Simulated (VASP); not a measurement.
```xyz
2
Lattice="1.8270 -2.9920 0.0000 1.8270 2.9920 0.0000 0.0000 0.0000 5.7254" Properties=species:S:1:pos:R:3 pbc="T T T"
Er     1.8270     0.9973     1.4313
Er     1.9238    -0.9973     4.2940
```

The base run (VASP): PBE GGA, plane waves, VASP's PBE PAW potentials (set 64). Numerical set-up: 400 eV cut-off, 11×11×6 Γ-centred mesh, first-order Methfessel-Paxton smearing of 0.10 eV, potentials Er_3.

The 4f electrons are frozen in the core of the lanthanide potential, so the 4f levels and their magnetism are missing.

One setting is varied; ΔE counts from the most expensive setting. The base run took about 2 core-minutes. The timings are rough (shared machines, no repeats); factors under 2 mean little.

Pressures at a finite cut-off, here 400 eV, hold a Pulay part, which wasn't tested here.

| setting | cost over the base run | electronic steps | ΔE (meV/atom) | pressure (GPa) |
|---|---|---|---|---|
| KGAMMA = .TRUE., KSPACING = 0.5, KPOINTS file removed | about 1/6 | 12 | 26.2 | -0.39 |
| KGAMMA = .TRUE., KSPACING = 0.6, KPOINTS file removed | about 1/5 | 12 | 25.6 | 0.34 |
| KGAMMA = .TRUE., KSPACING = 0.25, KPOINTS file removed | within a factor of 2 | 11 | -0.8 | -0.57 |
| base run | reference | 11 | -2.9 | -0.61 |
| KGAMMA = .TRUE., KSPACING = 0.2, KPOINTS file removed | within a factor of 2 | 11 | -2.9 | -0.61 |
| KGAMMA = .TRUE., KSPACING = 0.16, KPOINTS file removed | within a factor of 2 | 11 | 0.0 | -0.54 |

KSPACING = 0.2 gives the same 11×11×6 mesh as the base run, so their equal energies and pressures are no sign of convergence.

Left out are runs that failed, have no time on record or changed the cell.

The compound is Er in the hcp structure. The cell was not relaxed at this level, it is distorted from the ideal structure.
